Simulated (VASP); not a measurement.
Level of theory: LDA (Ceperley-Alder, Perdew-Zunger), VASP's LDA PAW potentials (set 64) (plane waves; VASP). Each cell was relaxed at this level, without spin-orbit coupling.

Q: Which of these comes out without a gap?
A. MgS, Fm-3m (225)
B. ZrS2, P-3m1 (164)
C. CaSe, Fm-3m (225)
D. ZrC, Fm-3m (225)

A: D, ZrC, Fm-3m (225). The others have gaps of 2.66 eV (MgS, Fm-3m (225)), 0.45 eV (ZrS2, P-3m1 (164)), 1.71 eV (CaSe, Fm-3m (225)).
